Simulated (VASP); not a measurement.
Computed with PBE GGA, VASP's PBE PAW potentials (set 64) (plane waves; VASP 6.6.1).

Input for VASP

File KPOINTS:
```
Automatic
0
Gamma
  4 4 4
```

### INCAR
```
! general
SYSTEM  = CuGaSe2
PREC    = Accurate
ENCUT   = 210   ! plane-wave cut-off (eV)
LREAL   = .FALSE.   ! projection in real space or not
LASPH   = .TRUE.   ! aspherical one-centre terms

! electronic loop
EDIFF   = 1E-6   ! SCF stop (eV)
NELM    = 100   ! most electronic steps
ALGO    = Normal
LMAXMIX = 4

! smearing
ISMEAR  = 1   ! Methfessel-Paxton
SIGMA   = 0.272

! functional
GGA     = PE

! ions
ISIF    = 2   ! forces and stress, cell fixed

! output
LWAVE   = .FALSE.
LCHARG  = .FALSE.
```

**POSCAR**
```
CuGaSe2
1
   -2.8050000000     2.8050000000     5.5100000000
    2.8050000000    -2.8050000000     5.5100000000
    2.8050000000     2.8050000000    -5.5100000000
Ga Cu Se
2 2 4
Direct
  0.4983230000   0.5111240000   0.0058410000
  0.2460590000   0.7372880000   0.4942850000
 -0.0011780000   0.0088850000   0.0083980000
  0.7494880000   0.2559220000   0.4975750000
  0.8754920000   0.8714500000   0.4985070000
  0.1239150000   0.6324730000   0.0001880000
  0.3883310000   0.3763110000   0.5122380000
  0.6195700000   0.1065470000  -0.0170320000
```

POTCAR, in this order: Ga_d Cu Se (PBE.64 set). Program: vasp_std.

The resulting files:

OSZICAR:
```
       N       E                     dE             d eps       ncg     rms          rms(c)
DAV:   1     0.459202515987E+03    0.45920E+03   -0.19487E+04  3131   0.110E+03
DAV:   2     0.293897439797E+02   -0.42981E+03   -0.41812E+03  3252   0.328E+02
DAV:   3    -0.277743534818E+02   -0.57164E+02   -0.56203E+02  3893   0.117E+02
DAV:   4    -0.306655537495E+02   -0.28912E+01   -0.28551E+01  3989   0.269E+01
DAV:   5    -0.307686760487E+02   -0.10312E+00   -0.10292E+00  4133   0.488E+00    0.139E+01
DAV:   6    -0.308125566662E+02   -0.43881E-01   -0.48227E+01  4130   0.745E+01    0.967E+00
DAV:   7    -0.285041230348E+02    0.23084E+01   -0.90181E+00  3722   0.478E+01    0.432E+00
DAV:   8    -0.286663190062E+02   -0.16220E+00   -0.46366E+00  4647   0.204E+01    0.304E+00
DAV:   9    -0.285713212167E+02    0.94998E-01   -0.10681E+00  4021   0.115E+01    0.513E-01
DAV:  10    -0.285771755909E+02   -0.58544E-02   -0.75198E-02  3973   0.349E+00    0.439E-01
DAV:  11    -0.285743386007E+02    0.28370E-02   -0.31212E-02  4290   0.254E+00    0.104E-01
DAV:  12    -0.285747692600E+02   -0.43066E-03   -0.48284E-03  4165   0.607E-01    0.688E-02
DAV:  13    -0.285746906658E+02    0.78594E-04   -0.45800E-04  4528   0.306E-01    0.249E-02
DAV:  14    -0.285747098164E+02   -0.19151E-04   -0.26054E-04  4199   0.112E-01    0.138E-02
DAV:  15    -0.285747090895E+02    0.72688E-06   -0.30491E-05  3992   0.559E-02    0.669E-03
DAV:  16    -0.285747099549E+02   -0.86541E-06   -0.43990E-06  3050   0.193E-02
   1 F= -.28574710E+02 E0= -.28580481E+02  d E =0.173132E-01
```

**OUTCAR**
```
------------------------ aborting loop because EDIFF is reached ----------------------------------------
  FORCE on cell =-STRESS in cart. coord.  units (eV):
  Direction    XX          YY          ZZ          XY          YZ          ZX
  --------------------------------------------------------------------------------------
  Total      -36.6906137    -36.6702183    -37.0337061      0.0604246      0.9747494     -0.4686756
  in kB     -338.9910540   -338.8026167   -342.1609449      0.5582736      9.0058812     -4.3301764
  external PRESSURE =    -339.9848719 kB  Pullay stress =       0.0000000 kB
  volume of cell :      173.41
      direct lattice vectors                 reciprocal lattice vectors
    -2.805000000  2.805000000  5.510000000     0.000000000  0.178253119  0.090744102
     2.805000000 -2.805000000  5.510000000     0.178253119  0.000000000  0.090744102
     2.805000000  2.805000000 -5.510000000     0.178253119  0.178253119  0.000000000
 POSITION                                       TOTAL-FORCE (eV/Angst)
 -----------------------------------------------------------------------------------
      0.05229     -0.01952      5.52987        -0.462686      0.343454     -0.566612
      2.76437      0.00857      2.69473        -0.075035     -0.250357      0.281623
     -2.75322      2.80033      5.50619        -0.052209      0.055235      0.187896
      0.01125      2.78015      2.79817        -0.219661      0.175014      0.055010
      1.38697      1.40965      6.87888         0.580928      0.135406      0.157335
      1.42703     -1.42598      4.16666        -0.060940     -0.106875     -0.328737
      1.40311      1.47054      1.39075        -0.517372     -0.320392     -0.175346
      1.31820      4.19625     -1.41525         0.806976     -0.031485      0.388830
 -----------------------------------------------------------------------------------
    total drift:                                0.001453      0.004820      0.001876
  FREE ENERGIE OF THE ION-ELECTRON SYSTEM (eV)
  ---------------------------------------------------
  free  energy   TOTEN  =       -28.5747099549 eV

  energy  without entropy=      -28.5920231217  energy(sigma->0) =      -28.58048101
```
(Selected blocks of OUTCAR.)

File OUTCAR:
```
 val. band max:        3.8929921012   @ k =   0.0000   0.0000   0.0000

 cond. band min:       3.9861305983   @ k =   0.0000   0.0000   0.0000


 Fermi energy:         3.9789346702

 k-point     1 :       0.0000    0.0000    0.0000
  band No.  band energies     occupation
      1     -11.9099      2.00000
      2     -11.8980      2.00000
      3     -11.8599      2.00000
      4     -11.7613      2.00000
      5     -11.7404      2.00000
      6     -11.7361      2.00000
      7     -11.7041      2.00000
      8     -11.6987      2.00000
      9     -11.6800      2.00000
     10     -11.6635      2.00000
     11     -10.5727      2.00000
     12      -9.0288      2.00000
     13      -8.9587      2.00000
     14      -8.8902      2.00000
     15      -3.7089      2.00000
     16      -2.2707      2.00000
     17      -0.8714      2.00000
     18      -0.5731      2.00000
     19      -0.5431      2.00000
     20      -0.3069      2.00000
     21      -0.1888      2.00000
     22       0.5424      2.00000
     23       0.6062      2.00000
     24       0.8327      2.00000
     25       0.8909      2.00000
     26       0.9890      2.00000
     27       1.9266      2.00000
     28       1.9655      2.00000
     29       2.0789      2.00000
     30       2.2822      2.00000
     31       2.3430      2.00000
     32       2.3980      2.00000
     33       2.4588      2.00000
     34       3.8456      1.72952
     35       3.8930      1.50634
     36       3.9861      0.95524
     37       4.3409     -0.06793
     38       5.9240     -0.00000
     39       6.3460     -0.00000
     40       7.9383     -0.00000
     41       8.1316     -0.00000
     42       8.4212     -0.00000
     43       8.8065     -0.00000

 k-point     2 :       0.2500   -0.0000    0.0000
  band No.  band energies     occupation
      1     -11.9027      2.00000
      2     -11.8894      2.00000
      3     -11.8577      2.00000
      4     -11.7589      2.00000
      5     -11.7477      2.00000
...
```

At this cut-off the stress carries a Pulay error, which pulls relaxed volumes low.

The structure is a typed CuGaSe2 crystal. The cell was not relaxed at this level, atoms are displaced from their ideal sites. The k-mesh is coarse (spacing up to 0.40 per Å, 2π included), so the numbers may not be converged in it. CuGaSe2 is a semiconductor, and the Methfessel-Paxton smearing is too wide for it: bands 34 to 36 are partly emptied at Γ although the 72 electrons would fill 36 bands. The printed band edges are therefore bands 35 and 36, both valence bands, and their difference is not the gap. The run is one of a series of settings (ENCUT = 210, ISMEAR = 1, SIGMA = 0.272, KPOINTS 4×4×4 Γ-centred mesh against the base run), some of them coarse on purpose.
